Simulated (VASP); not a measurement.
Write the native input for VASP 6.6.1 that does the following.

```
Task                   : band structure
Functional             : PBE
Dispersion             : D3(BJ)
Potentials or basis    : VASP PAW PBE potentials, release 64 (Be, Tl_d, Cl_h)
Cutoff                 : 900 eV
k mesh                 : 6 × 6 × 3
Occupations            : gaussian, width 0.01 eV
Spin                   : spin-orbit coupling, no magnetisation
Further INCAR settings : ALGO = Fast; EDIFF = 1e-07; NBANDS = 43
```

Crystal: BeTlCl2.

```xyz
4
Lattice="3.1906 -1.9016 -0.0848 3.1775 1.8788 -0.0611 -0.2916 0.0572 8.9542" Properties=species:S:1:pos:R:3 pbc="T T T"
Be    0.0000    0.0000    0.0000
Tl    3.0383    0.0172    4.4041
Cl    1.8609    0.0426    7.8055
Cl    4.2156   -0.0082    1.0027
```

The cell was built by a generator and needn't be a form met in nature.

The cell isn't the ideal one: cell strained at random at fixed volume.

One way to write it, as run:

POSCAR

```
BeTlCl2
1.0
    3.1906300000     -1.9016360000     -0.0847600000
    3.1775270000      1.8787730000     -0.0611390000
   -0.2916480000      0.0572460000      8.9541710000
Be Tl Cl
1 1 2
Cartesian
    0.0000000000      0.0000000000      0.0000000000
    3.0382545000      0.0171915000      4.4041360000
    1.8609413888      0.0426129340      7.8055292534
    4.2155676112     -0.0082299340      1.0027427466
```

INCAR.step1

```
PREC = Accurate
ENCUT = 900
EDIFF = 1E-7
ISMEAR = 0
SIGMA = 0.01
LREAL = False
LASPH = True
NELM = 100
ALGO = Fast
ISIF = 2
LWAVE = False
LCHARG = True
LNONCOLLINEAR = True
MAGMOM = 0 0 0 0 0 0 0 0 0 0 0 0
LORBIT = 11
LSORBIT = True
GGA_COMPAT = False
GGA = PE
IVDW = 12
NBANDS = 43
```

KPOINTS.step1

```
regular mesh
0
Gamma
  6 6 3
```

INCAR.step2

```
PREC = Accurate
ENCUT = 900
EDIFF = 1E-7
ISMEAR = 0
SIGMA = 0.05
LREAL = False
LASPH = True
NELM = 100
ALGO = Fast
ISIF = 2
LWAVE = False
LCHARG = False
LNONCOLLINEAR = True
MAGMOM = 0 0 0 0 0 0 0 0 0 0 0 0
LORBIT = 11
LSORBIT = True
GGA_COMPAT = False
GGA = PE
IVDW = 12
NBANDS = 43
ICHARG = 11
```

KPOINTS.step2

```
path XGY,LGZ,NGM,RG
10
line-mode
reciprocal
 0.0000000000 -0.5000000000  0.0000000000  X
 0.0000000000  0.0000000000  0.0000000000  G

 0.0000000000  0.0000000000  0.0000000000  G
 0.0000000000  0.0000000000  0.5000000000  Y

 0.0000000000 -0.5000000000  0.5000000000  L
 0.0000000000  0.0000000000  0.0000000000  G

 0.0000000000  0.0000000000  0.0000000000  G
-0.5000000000  0.0000000000  0.0000000000  Z

-0.5000000000 -0.5000000000  0.0000000000  N
 0.0000000000  0.0000000000  0.0000000000  G

 0.0000000000  0.0000000000  0.0000000000  G
-0.5000000000  0.0000000000  0.5000000000  M

-0.5000000000 -0.5000000000  0.5000000000  R
 0.0000000000  0.0000000000  0.0000000000  G
```

Potentials or basis: VASP PAW PBE potentials, release 64 (Be, Tl_d, Cl_h).

Launch:

```bash
$ cat potpaw_PBE.64/Be/POTCAR potpaw_PBE.64/Tl_d/POTCAR potpaw_PBE.64/Cl_h/POTCAR > POTCAR
$ cp INCAR.step1 INCAR
$ cp KPOINTS.step1 KPOINTS
$ mpirun -np 1 vasp_ncl > vasp.out
$ cp INCAR.step2 INCAR
$ cp KPOINTS.step2 KPOINTS
$ mpirun -np 1 vasp_ncl > vasp.out
```

It gave:

```yaml
Dispersion_energy_per_atom: -0.214 eV
```

Caveat: the log is that of the step along the path at fixed density, whose energy, stress, charges and moments have no meaning.

Run time: 66 min on 1 thread of Intel(R) Xeon(R) Platinum 8375C CPU @ 2.90GHz (Ice Lake) (shared host), peak memory 1.4 GiB.
